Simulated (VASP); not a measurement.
Results of a VASP single-point calculation on Cs₃As (strained cubic alkali pnictide (D0_3 / full Heusler))

POSCAR

```
Cs As
 1.0000000000000000
     0.0000000000000000    4.5393320893000002    4.4204227182000002
     4.5393320893000002    0.0000000000000000    4.4204227182000002
     4.5393320893000002    4.5393320893000002    0.0000000000000000
 Cs  As
   3   1
Cartesian
  2.2696660446500001  2.2696660446500001  2.2102113591000001
  6.8089981339500003  6.8089981339500003  6.6306340772999999
  4.5393320893000002  4.5393320893000002  4.4204227182000002
  0.0000000000000000  0.0000000000000000  0.0000000000000000
```

```json
{
 "gap between bands v and c": "0.50 eV",
 "least direct gap": "0.89 eV"
}
```

Band v is the last that the valence electrons fill when counted band by band, and c is the next. Levels in eV from the top of v:

```
point    v−1      v     c   c+1
    Γ  -0.43  -0.39  0.50  1.00
    X  -0.03   0.00  1.13  1.39
    K  -0.31  -0.23  1.58  1.76
    L  -0.49  -0.49  2.31  2.56
    W  -0.46  -0.20  1.79  2.01
```

Problem. Which of these levels of theory gave these results?
A. LDA
B. PBE
C. HSE06
D. PBE0
E. PBE with spin–orbit coupling
F. r²SCAN
G. PBEsol

Solution. B.

The INCAR was:

```
LWAVE = .FALSE.
ISMEAR = -1
SIGMA = 0.02
NSW = 0
ISIF = 2
NELM = 120
IBRION = -1
NBANDS = 24
PREC = Accurate
LCHARG = .FALSE.
EDIFF = 1E-7
GGA = PE
LASPH = .TRUE.
ENCUT = 520
LREAL = .FALSE.
```

The PBE single point behind this (4 atoms in its input) needed 80 s (wall time) on one MPI rank of Intel Xeon 6975P-C. Launch command: `mpirun -np 1 vasp_std`. The host was shared, so the time is rough.
